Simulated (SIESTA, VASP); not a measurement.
An input for SIESTA (LDA PW92, numerical atomic orbitals DZP, PseudoDojo LDA standard norm-conserving potentials (rewritten from UPF to PSML)):

```
# files in the folder: Ni.psml Se.psml (PseudoDojo LDA standard)
SystemName  NiSe
SystemLabel NiSe

NumberOfAtoms                6
NumberOfSpecies              2
%block ChemicalSpeciesLabel
  1 28 Ni
  2 34 Se
%endblock ChemicalSpeciesLabel
LatticeConstant              1.0 Ang
%block LatticeVectors
     4.972930000    2.871122000    1.105323000
    -4.972930000    2.871122000    1.105323000
     0.000000000   -5.742245000    1.105323000
%endblock LatticeVectors
AtomicCoordinatesFormat      Ang
%block AtomicCoordinatesAndAtomicSpecies
    -1.269812811   -0.733127640    3.009838742  1
     1.269812811   -0.733127640    3.009838742  1
    -0.000000000    1.466252557    3.009838742  1
     1.684530308    0.972563591    1.287668135  2
    -1.684530308    0.972563591    1.287668135  2
     0.000000000   -1.945128347    1.287668135  2
%endblock AtomicCoordinatesAndAtomicSpecies

XC.functional                LDA
XC.authors                   PW92
PAO.BasisSize                DZP
PAO.EnergyShift              0.005 Ry
MeshCutoff                   350 Ry
%block kgrid.MonkhorstPack
    7   0   0  0.0
    0   7   0  0.0
    0   0   7  0.0
%endblock kgrid.MonkhorstPack
OccupationFunction           FD
ElectronicTemperature        136.0 meV

MaxSCFIterations             150
SCF.Mixer.Method             Pulay
SCF.Mixer.Weight             0.1
SCF.Mixer.History            6
SCF.DM.Tolerance             1.0E-05
Diag.ParallelOverK           true
WriteForces                  true
```

Problem. Write the VASP files for the same calculation.

Solution. One set of files that does it:

File KPOINTS:
```
Automatic mesh
0
Gamma
7 7 7
0 0 0
```

**POSCAR**
```
NiSe
1
    4.9729300000     2.8711220000     1.1053230000
   -4.9729300000     2.8711220000     1.1053230000
    0.0000000000    -5.7422450000     1.1053230000
Ni Se
3 3
Direct
  0.7374500000   0.9927950000   0.9927950000
  0.9927950000   0.7374500000   0.9927950000
  0.9927950000   0.9927950000   0.7374500000
  0.6141500000   0.2754100000   0.2754100000
  0.2754100000   0.6141500000   0.2754100000
  0.2754100000   0.2754100000   0.6141500000
```

**INCAR**
```
ALGO = Normal
EDIFF = 1E-6
ENCUT = 300
ISIF = 2
ISMEAR = -1
LASPH = .True.
LCHARG = .False.
LMAXMIX = 4
LREAL = .False.
LWAVE = .False.
NELM = 100
PREC = Accurate
SIGMA = 0.136
SYSTEM = NiSe
```

POTCAR, in this order: Ni Se (LDA.64 set). Program: vasp_std.

The two runs describe the same crystal, functional and task. Each code takes its own potentials, basis and convergence tests.

VASP's LDA is the Perdew-Zunger fit; the other code's may be Perdew-Wang, which differs slightly.

The structure comes from a computed database's NiSe entry (R3m); how it stands against other phases isn't given here. The cell was not relaxed at this level, and it may have been scaled.
